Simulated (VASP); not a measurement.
A convergence study with VASP on FeAl (CsCl type): a few settings are varied, all else stays as given below, so the limit is that of these other settings. The cell's lengths are 1 % over those of the tabulated start and one atom is moved, so it is off equilibrium.

```
AlFe
1.0
    2.93910     0.00000     0.00000
    0.00000     2.93910     0.00000
    0.00000     0.00000     2.93910
Al Fe
1 1
Direct
  0.50000   0.50000   0.50000
  0.02062   0.00000   0.00000
```

Calculation: PBE GGA, VASP's PBE PAW potentials (set 64) (plane waves; VASP). The last row used: LREAL = Auto, 600 eV cut-off, 10×10×10 Γ-centred mesh, first-order Methfessel-Paxton smearing of 0.10 eV, potentials Al Fe.

```csv
setting,E (eV/atom),pressure (GPa),largest force (eV/Å),plane waves
"ENCUT = 300, LREAL = .FALSE., PREC = Normal",-6.2698,-11.06,0.385,308
"ENCUT = 400, LREAL = .FALSE., PREC = Normal",-6.2687,?,?,480
"ENCUT = 500, LREAL = .FALSE., PREC = Normal",-6.2688,-11.03,0.382,661
"ENCUT = 600, LREAL = .FALSE., PREC = Normal",-6.2687,-11.05,0.381,870
"ENCUT = 300, LREAL = .FALSE., PREC = Accurate",-6.2696,-11.06,0.384,308
"ENCUT = 400, LREAL = .FALSE., PREC = Accurate",-6.2687,-11.30,0.382,480
"ENCUT = 500, LREAL = .FALSE., PREC = Accurate",-6.2688,-11.03,0.382,661
"ENCUT = 600, LREAL = .FALSE., PREC = Accurate",-6.2687,-11.05,0.381,870
"ENCUT = 300, LREAL = Auto, PREC = Normal",-6.2695,-10.81,0.386,308
"ENCUT = 400, LREAL = Auto, PREC = Normal",?,?,0.381,480
"ENCUT = 500, LREAL = Auto, PREC = Normal",-6.2689,-11.36,0.376,661
"ENCUT = 600, LREAL = Auto, PREC = Normal",-6.2689,-10.96,0.381,870
"ENCUT = 300, LREAL = Auto, PREC = Accurate",-6.2699,-11.11,0.385,308
"ENCUT = 400, LREAL = Auto, PREC = Accurate",-6.2690,-11.30,0.384,480
"ENCUT = 500, LREAL = Auto, PREC = Accurate",-6.2688,-10.97,0.382,661
"ENCUT = 600, LREAL = Auto, PREC = Accurate",-6.2689,-11.01,0.382,870
```

Problem. Some entries are withheld; supply them.

Solution. 
- ENCUT = 400, LREAL = Auto, PREC = Normal, E (eV/atom): -6.2686
- ENCUT = 400, LREAL = Auto, PREC = Normal, pressure (GPa): -11.27
- ENCUT = 400, LREAL = .FALSE., PREC = Normal, pressure (GPa): -11.31
- ENCUT = 400, LREAL = .FALSE., PREC = Normal, largest force (eV/Å): 0.383

Left out are rungs that failed or repeat a setting and relaxations that didn't move; long series are thinned to 24 rows.

The compound is FeAl in the CsCl type structure. The cell was not relaxed at this level, it is distorted from the ideal structure. The run is not spin-polarised, so no magnetic state was tried. The electron count is odd and the run is not spin-polarised, which forces a metal.
